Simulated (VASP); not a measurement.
An input for Quantum ESPRESSO's pw.x (written as the equivalent of a VASP run, and not itself run):

```
&CONTROL
  calculation = 'vc-relax'
  pseudo_dir = './pseudo'
  outdir = './out'
  tprnfor = .true.
  tstress = .true.
  nstep = 30
  forc_conv_thr = 0.00039
/
&SYSTEM
  ibrav = 0
  nat = 4
  ntyp = 2
  ecutwfc = 96
  occupations = 'smearing'
  smearing = 'methfessel-paxton'
  degauss = 0.00735
  input_dft = 'vdw-df-ob86'
  nspin = 2
  starting_magnetization(1) = 0.29
  starting_magnetization(2) = -0.01
/
&ELECTRONS
  conv_thr = 7.3e-09
  electron_maxstep = 100
/
&IONS
/
&CELL
  cell_dofree = 'shape'
/
ATOMIC_SPECIES
  Mn 54.938 Mn.upf
  Sb 121.760 Sb.upf
CELL_PARAMETERS angstrom
     2.0315133   -3.5186844    0.0000000
     2.0315133    3.5186844    0.0000000
     0.0000000    0.0000000    5.5614489
ATOMIC_POSITIONS crystal
  Mn   0.0000000  0.0000000  0.5000000
  Mn   0.0000000  0.0000000  0.0000000
  Sb   0.3333330  0.6666670  0.2500000
  Sb   0.6666670  0.3333330  0.7500000
K_POINTS automatic
  9 9 6 0 0 0
```

Problem. Write the VASP files for the same calculation (optB86b-vdW).

Solution. Several could match; the one computed here: 
**POSCAR**
```
MnSb
1
    2.0315133191    -3.5186843615     0.0000000000
    2.0315133191     3.5186843615     0.0000000000
    0.0000000000     0.0000000000     5.5614489320
Mn Sb
2 2
Direct
  0.0000000000   0.0000000000   0.5000000000
  0.0000000000   0.0000000000   0.0000000000
  0.3333330000   0.6666670000   0.2500000000
  0.6666670000   0.3333330000   0.7500000000
```

**KPOINTS**
```
K-points
0
Gamma
 9 9 6
```

### INCAR
```
# general
SYSTEM  =MnSb
PREC    =Accurate
ENCUT   =520   # plane-wave cut-off (eV)
LREAL   =.False.
LASPH   =.True.

# electronic loop
EDIFF   =1E-7   # SCF stop (eV)
NELM    =100
ALGO    =Normal   # blocked Davidson
LMAXMIX =4   # l cut-off of mixed one-centre charges

# smearing
ISMEAR  =1   # Methfessel-Paxton
SIGMA   =0.1

# functional
GGA     =MK
LUSE_VDW=.True.
AGGAC   =0.0
PARAM1  =0.1234
PARAM2  =1.0

# spin
ISPIN   =2
MAGMOM  =2*2.9 2*-0.1

# ions
IBRION  =2   # conjugate gradients
NSW     =30
ISIF    =4   # ions and shape, fixed volume
EDIFFG  =-0.01   # ionic stop

# output
LWAVE   =.False.
LCHARG  =.False.
LORBIT  =10
```

POTCAR, in this order: Mn_pv Sb (PBE.64 set). Program: vasp_std.

What does not carry over: the potentials are each code's own (VASP's PAW set, PseudoDojo norm-conserving files in pw.x), so ENCUT and ecutwfc are chosen apart and not converted; conv_thr bounds pw.x's estimated SCF error, while EDIFF bounds the energy change between steps; starting_magnetization is a fraction of the valence charge and MAGMOM a moment in μB, so they match only roughly; forc_conv_thr acts on force components and is met together with etot_conv_thr.

The compound is MnSb in the NiAs type structure. This cell is one point of a volume scan, at 1.03 of the reference volume.
